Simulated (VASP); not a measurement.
A cell of PtSe₂ (1T layered), near equilibrium for PBE without a dispersion correction, which leaves the layers too far apart. The gaps below belong to this stretched cell; the real bulk crystal is a semimetal.

```xyz
3
Lattice="1.8617 -3.2246 0.0000 1.8617 3.2246 0.0000 0.0000 0.0000 5.7057" Properties=species:S:1:pos:R:3 pbc="T T T"
Pt     0.0000     0.0000     0.0000
Se     1.8617     1.0749     1.3076
Se     1.8617    -1.0749     4.3981
```

Level of theory: r2SCAN meta-GGA, VASP's PBE PAW potentials (set 64) (plane waves; VASP).

Unless said otherwise, spin-orbit coupling is left out, though it shifts the bands of the heavy elements here.

```tsv
run	ΔE (meV/atom)	σxx	σyy	σzz	largest shear component, with its sign (GPa)	largest force (eV/Å)	gap (eV)
as it is	0.0	0.07	0.07	0.14	0.00	0.002	0.71
after one change	0.5	0.08	0.08	0.15	0.70	0.057	0.69
```
Stress is in GPa, positive when the cell is compressed; gaps are those on the k-mesh, and 0.00 means metallic.

Question: What was changed between the two runs?
(A) isotropic strain of +1.0 %
(B) atom 3 (Se) moved by -0.100 Å along z
(C) shear strain γ_xy = -1.0 %

Answer: C, shear strain γ_xy = -1.0 %

The compound is PtSe2 in the 1T layered structure.
